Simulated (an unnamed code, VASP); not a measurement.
# Cross-check of ScBr3 between VASP and the unnamed code, part 2 of 2

Aim: how closely do two programs agree when they are given the same cell, functional and k mesh? The cell is generated by rule, not measured, and may not be a known phase. The cell is taken from a series of runs on this material, whose earlier steps may have relaxed, scaled, displaced or heated it; both programs get it as it stands.

VASP 6.6.1 and the unnamed code.

So far: Starting point; VASP: zone-centre phonons, PBE.

The structure was built from a prototype and need not be the compound's stable phase.

## (3) the unnamed code: zone-centre phonons, PBE

Level of this step: the unnamed code beside VASP: Kohn-Sham DFT, plane waves, PBE (unnamed code).

The unnamed code runs on its default PAW (the set named soft_2) files.

The same cell, functional and mesh now go to the unnamed code, which takes its cutoff from its data sets.

The input, input.yaml:

```yaml
crystal:
  lattice:
    - [5.3026677819, 0.0, 0.0]
    - [0.0, 5.3026677819, 0.0]
    - [0.0, 0.0, 5.3026677819]
  atoms:
    - { symbol: Sc, position: [0.0, 0.0, 0.0] }
    - { symbol: Br, position: [0.5, 0.0, 0.0] }
    - { symbol: Br, position: [0.0, 0.5, 0.0] }
    - { symbol: Br, position: [0.0, 0.0, 0.5] }
kpoints:
  mp_grid: { grid: [6, 6, 6] }
hamiltonian:
  xc: pbe
scf:
  occupations: { method: fixed }
output:
  eigenvalues: true
phonons:
  method: dfpt
  qmesh: [2, 2, 2]
  temperatures: { t_max: 1000, t_step: 50 }
  qpath:
    path:
      - [[0.0, 0.0, 0.0], [0.0, 0.5, 0.0], [0.5, 0.5, 0.0], [0.0, 0.0, 0.0], [0.5, 0.5, 0.5], [0.0, 0.5, 0.0]]
      - [[0.5, 0.5, 0.5], [0.5, 0.5, 0.0]]
    npoints: 10
  non_analytic_term:
    high_frequency_dielectric_tensor: [[4.3403, 0.0, 0.0], [0.0, 4.3403, 0.0], [0.0, 0.0, 4.3403]]
    born_effective_charges:
      - { species: Sc, tensor: [[5.1803, 0.0, 0.0], [0.0, 5.1803, 0.0], [0.0, 0.0, 5.1803]] }
      - { species: Br, tensor: [[-4.1901, 0.0, 0.0], [0.0, -0.4951, 0.0], [0.0, 0.0, -0.4951]] }
      - { species: Br, tensor: [[-0.4951, 0.0, 0.0], [0.0, -4.1901, 0.0], [0.0, 0.0, -0.4951]] }
      - { species: Br, tensor: [[-0.4951, 0.0, 0.0], [0.0, -0.4951, 0.0], [0.0, 0.0, -4.1901]] }
    source: "zone-centre run at this cell"
```

Started as:

```bash
> dft run input.yaml --threads 4 --pin off --max-ram 7168MiB --backend cpu --events-out ev --progress --plain --runs-dir out
```

Numbers of over 12 decimals in the logs are rounded to 6 here.

What it wrote:

```text
Engine: dft, aarch64-unknown-linux-gnu
Pseudopotentials: kind: paw
Pseudopotential: Sc, paw, valence charge 11, recommended cutoff 420 eV (normal), Sc.paw
Pseudopotential: Br, paw, valence charge 7, recommended cutoff 420 eV (normal), Br.paw
Functional definition: PBE
  parameter kappa = 0.804
  parameter beta = 0.066725
  exchange = pbe_x(kappa = kappa, mu = beta*pi^2/3)
  correlation = pbe_c(beta = beta)
Crystal: 4 atoms, lattice volume = 149.102 Å³
Basis set: ecut = 420 eV, 2945 PW (Γ), exchange–correlation on 72×72×72 points (8 copies of the dense FFT grid, shifted against one another)
Bands: 20, of which v1, the nominal top of the filled ones, is band 16 counted from 1 (15 counted from 0)
Symmetry: 48 space group operations
k-points: 20 of 216
Non-local potential: Sc, projectors of the file, l = 0: 3, l = 1: 2, l = 2: 3, l = 3: 1
Non-local potential: Br, projectors of the file, l = 0: 2, l = 1: 2, l = 2: 2
PAW form: soft (Blöchl's): semilocal exchange-correlation on the pseudo side does not see the compensation charge
PAW one-centre angular grid: Sc, 590 points (default); XC on 64 Gauss nodes
PAW one-centre angular grid: Br, 110 points (default); XC on 64 Gauss nodes
Initial density: superposition of atomic densities (neutral atoms: chi_scale 0, normalization atom), corrected by the library's trained network
Initial wavefunctions: pseudopotential atomic-orbital guess
Functional: x = pbe(κ = 0.804, μ = 0.219515), c = pbe(β = 0.066725)
SCF iter   1: F=—  HF=-10491.669148 eV  |F-HF|=—  |Δ(HF+E_count)|=         —  Δρ=1.44e-3  dr2=6.16e-3  ethr=1.77e-3  ⟨swp⟩=4.7  Hψ=1821  notcnv=0  defer=24
preconditioner: auto → Resta (q_TF=auto, 2.111 Å⁻¹)  ε∞=5.0  [insulator: Δε(μ)=1.838 eV  Ē_g=7.482 eV  n_scr=26 (ndim 8)  ℏωp=14.9 eV  f_vac=0.214  ε∞_Penn≈5.0  vacuum switching on, ρ_ref=4.1e-3 e/Å³]
SCF iter   2: F=—  HF=-10491.669257 eV  |F-HF|=—  |Δ(HF+E_count)|=   1.09e-4  Δρ=4.38e-4  dr2=2.21e-4  ethr=1.93e-5  ⟨swp⟩=3.0  Hψ=826  notcnv=0  defer=36
SCF iter   3: F=—  HF=-10491.669231 eV  |F-HF|=—  |Δ(HF+E_count)|=   2.56e-5  Δρ=2.04e-4  dr2=8.43e-5  ethr=6.92e-7  ⟨swp⟩=2.0  Hψ=762  notcnv=0  defer=35
SCF iter   4: F=—  HF=-10491.669213 eV  |F-HF|=—  |Δ(HF+E_count)|=   1.77e-5  Δρ=7.20e-5  dr2=1.02e-5  ethr=2.64e-7  ⟨swp⟩=2.6  Hψ=607  notcnv=0  defer=27
SCF iter   5: F=—  HF=-10491.669209 eV  |F-HF|=—  |Δ(HF+E_count)|=   4.24e-6  Δρ=1.17e-5  dr2=5.35e-7  ethr=3.19e-8  ⟨swp⟩=3.0  Hψ=781  notcnv=0  defer=1
SCF iter   6: F=—  HF=-10491.669212 eV  |F-HF|=—  |Δ(HF+E_count)|=   2.48e-6  Δρ=2.24e-6  dr2=1.52e-8  ethr=1.67e-9  ⟨swp⟩=2.2  Hψ=538  notcnv=0
SCF iter   7: F=—  HF=-10491.669212 eV  |F-HF|=—  |Δ(HF+E_count)|=   4.92e-9  Δρ=4.43e-7  dr2=5.95e-10  ethr=4.76e-11  ⟨swp⟩=2.0  Hψ=558  notcnv=0
SCF iter   8: F=—  HF=-10491.669212 eV  |F-HF|=—  |Δ(HF+E_count)|=  4.00e-11  Δρ=9.20e-8  dr2=1.68e-11  ethr=1.86e-12  ⟨swp⟩=2.5  Hψ=598  notcnv=0
SCF iter   9: F=-10491.669212 eV  HF=-10491.669212 eV  |F-HF|=7.28e-12  |Δ(HF+E_count)|=  1.46e-11  Δρ=2.26e-8  dr2=1.01e-12  ethr=1.00e-12  ⟨swp⟩=8.0  Hψ=2283  notcnv=0
SCF 1 converged in 9 iterations: F = -10491.669212 eV  dr2 = 1.01e-12
  greatest PAW one-centre occupation: 0.998 electrons in one spin orbital (limit 2), on the Sc atom at site 0 (counted from 0), in its partial waves of l = 0
NSCF: frozen V_eff on 20 k-points
NSCF: frozen V_eff on 64 k-points
DFPT response loops at q = (0, 0, 0) (fractional): preconditioner auto → none (the input reference at scf.mixing.eps_inf says where Resta's filter doesn't serve); β = 0.50; Broyden in place of MSR1
NSCF: frozen V_eff on 128 k-points
DFPT response loops at q = (0, 0, -0.5) (fractional): mixed as the last ones told, above
NSCF: frozen V_eff on 128 k-points
DFPT response loops at q = (0, -0.5, -0.5) (fractional): mixed as the last ones told, above
NSCF: frozen V_eff on 128 k-points
DFPT response loops at q = (-0.5, -0.5, -0.5) (fractional): mixed as the last ones told, above
SCF converged after 9 iterations
Free energy (F): -10491.669212 eV
Harris-Foulkes:  -10491.669212 eV  (|F-HF|=7.28e-12)
Internal energy: -10491.669212 eV  (E = F + TS)
E sigma→0 (E₀):  -10491.669212 eV
Fermi energy:    1.064710 eV
--- Per-component energies (eV) ---
  E_band       = -347.576049
  E_kinetic    = 660.556053
  E_local      = -2340.940840  (includes V_loc(G=0)·N_el)
  E_nonlocal   = 290.458799
  E_hartree    = 815.755300
  E_xc         = -898.353577
  E_vxc        = -440.363049  (∫ρ·V_xc dr)
  E_paw        = -7693.988015  (= ΣΔE_a)
  E_vpaw       = -148.797635  (= ΣTr[D̂ρ^β])
  E_aug_tail   = 0.000009  (compensation charges beyond the density's cutoff)
  E_ewald      = -1325.156940
  E_smearing   = -0.000000  (= −TS)
  E_closure    = 0.000000  (closes the sum)
  Σ components = -10491.669212   (vs F -10491.669212, Δ=0.00e0)
--- Band table (eV; the first three rows and the last of 20) ---
  k-point 0: bands = [... 12 lower, 0.2857, 0.5027, 0.5027, 0.5027, 2.9688, 2.9688, 2.9688, 3.6700]
  k-point 1: bands = [... 12 lower, 0.1586, 0.2466, 0.4438, 0.4438, 2.9733, 3.2333, 3.2333, 3.6706]
  k-point 2: bands = [... 12 lower, -0.2159, 0.1707, 0.4247, 0.4247, 2.9823, 3.6719, 3.7102, 3.7102]
  k-point 19: bands = [... 12 lower, -1.4233, 1.0647, 1.0647, 1.0647, 4.2879, 4.2879, 4.2879, 6.5159]
--- Phonons (Γ-DFPT): 3 representative perturbations + reference (Σ response iterations 9) ---
  ASR residual: 5.752e-5 → 0.000e0 eV/Å²; symmetrization residual: 6.879e-6 eV/Å²
  ASR residual per site (eV/Å²): 5.75e-5 4.06e-5 4.06e-5 4.06e-5
  Γ frequencies (cm⁻¹): 0.00 0.00 0.00 44.54 44.54 44.54 45.22 45.22 45.22 148.70 148.70 148.70
--- Phonons (arbitrary-q DFPT): 4 irreducible q on the 2×2×2 mesh ---
  q = [0.0000, 0.0000, 0.0000] (star 1, of the zone-centre solve; hermiticity 3.12e-6, symmetrization 5.19e-13): -0.00 -0.00 0.00 44.54 44.54 44.54 45.22 45.22 45.22 148.70 148.70 148.70
  q = [0.0000, 0.0000, -0.5000] (star 3, 7 solved perturbations in 400 linear systems a pass and spin channel, the states on 64 of 216 k-point pairs; hermiticity 1.13e-6, symmetrization 1.04e-7): 31.33 31.33 47.26 54.42 54.42 55.45 55.45 58.94 145.99 145.99 187.54 236.64
  q = [0.0000, -0.5000, -0.5000] (star 3, 7 solved perturbations in 400 linear systems a pass and spin channel, the states on 64 of 216 k-point pairs; hermiticity 6.34e-7, symmetrization 2.21e-7): -33.23 53.48 53.48 55.33 55.33 62.47 82.04 123.93 143.17 200.46 239.69 239.69
  q = [-0.5000, -0.5000, -0.5000] (star 1, 3 solved perturbations in 144 linear systems a pass and spin channel, the states on 64 of 216 k-point pairs; hermiticity 3.12e-7, symmetrization 8.38e-8): -33.19 -33.19 -33.19 81.85 81.85 81.85 119.22 119.22 211.17 244.76 244.76 244.76
  sum rule: each row above includes the acoustic sum rule's correction from the zone centre's row sums; it moved no ω² by more than (0.59 cm⁻¹)²
  mesh force constants: q→R imaginary residual 2.16e-40; ASR residual 5.752e-5 → 0.000e0 eV/Å²; symmetrization residual 8.882e-15 eV/Å²
  interpolated dispersion: 63 rows × 12 modes
  density of states and harmonic sums: on the 12×12×12 q-mesh, interpolated from the force constants of a 2×2×2 supercell (with the dipole–dipole term of supplied tensors)
  largest difference from the sums on the solved wave vectors: F 1.49e-1 eV, S 2.01e-4 and C_V 5.12e-5 eV/K
  zero-point energy: 0.076147 eV/cell   skipped modes (ω ≤ 0): 58, of them read as no rigid motion or as one in doubt: 55 (5.278e-1 modes/cell left out, lowest -33.23 cm⁻¹)   left out of the sums: 4.41e-2 of the cell's modes: C_V's classical limit lies that fraction below 3 k_B per atom; for a crystal, a wire or a layer, F and S can be off by more, and a phonons.interpolated_qmesh denser along its periods is the remedy for the sampling
```

Elapsed: 69 s, on 4 threads of Arm Neoverse V2, shared host.

## (4) Comparison

Known differences besides the potentials themselves: fixed occupations in the unnamed code, narrow Gaussian smearing in VASP; VASP's run holds the zone centre alone; the cutoff is 420 eV in the unnamed code and 500 eV in VASP. Total energies have different zeros and are not compared.

Compared:

| quantity | unnamed code | VASP | difference |
| --- | --- | --- | --- |
| optical mode 1 to 3 (cm⁻¹) | 44.5 | 44.1 | +0.5 |
| optical mode 4 to 6 (cm⁻¹) | 45.2 | 47.8 | -2.6 |
| optical mode 7 to 9 (cm⁻¹) | 148.7 | 151.7 | -1.97 % |

Modes are paired by rising frequency, not by their patterns, so a pair may set unlike modes beside each other; they are those without the splitting of longitudinal modes.

## (5) Results

```yaml
r_m_s_difference_of_the_optical_zone_centre_modes_each_program_s_sorted_by_frequency_zone_centre_phonons_pbe: 2.3 cm⁻¹
difference_in_optical_mode_7_to_9_zone_centre_phonons_pbe: -2.0 %
```

**Reading.** The r.m.s. difference of the optical zone-centre modes, each program's sorted by frequency is 2.3 cm⁻¹ (zone-centre phonons, PBE). Among the rows given in per cent, the largest difference of the zone-centre phonons, PBE pair is in optical mode 7 to 9, -2.0 %. Such differences can come from data sets, numerical settings and the points named under the comparisons, not from the functional's error against experiment.

[Lines on the potential files, build, host, timing and source positions are cut from VASP's logs without a mark.]

[Logs are printed without paths, hosts, clocks, repeated set-up lines and the standing remarks that a program may print on its own settings, such as how far it seeks lower states.]

[Hosts, paths, dates, database ids (printed as entryN), source tags and the programs' standing remarks are cut or masked in the printed files.]

[VASP runs that did not converge can be left out without a line of their own.]
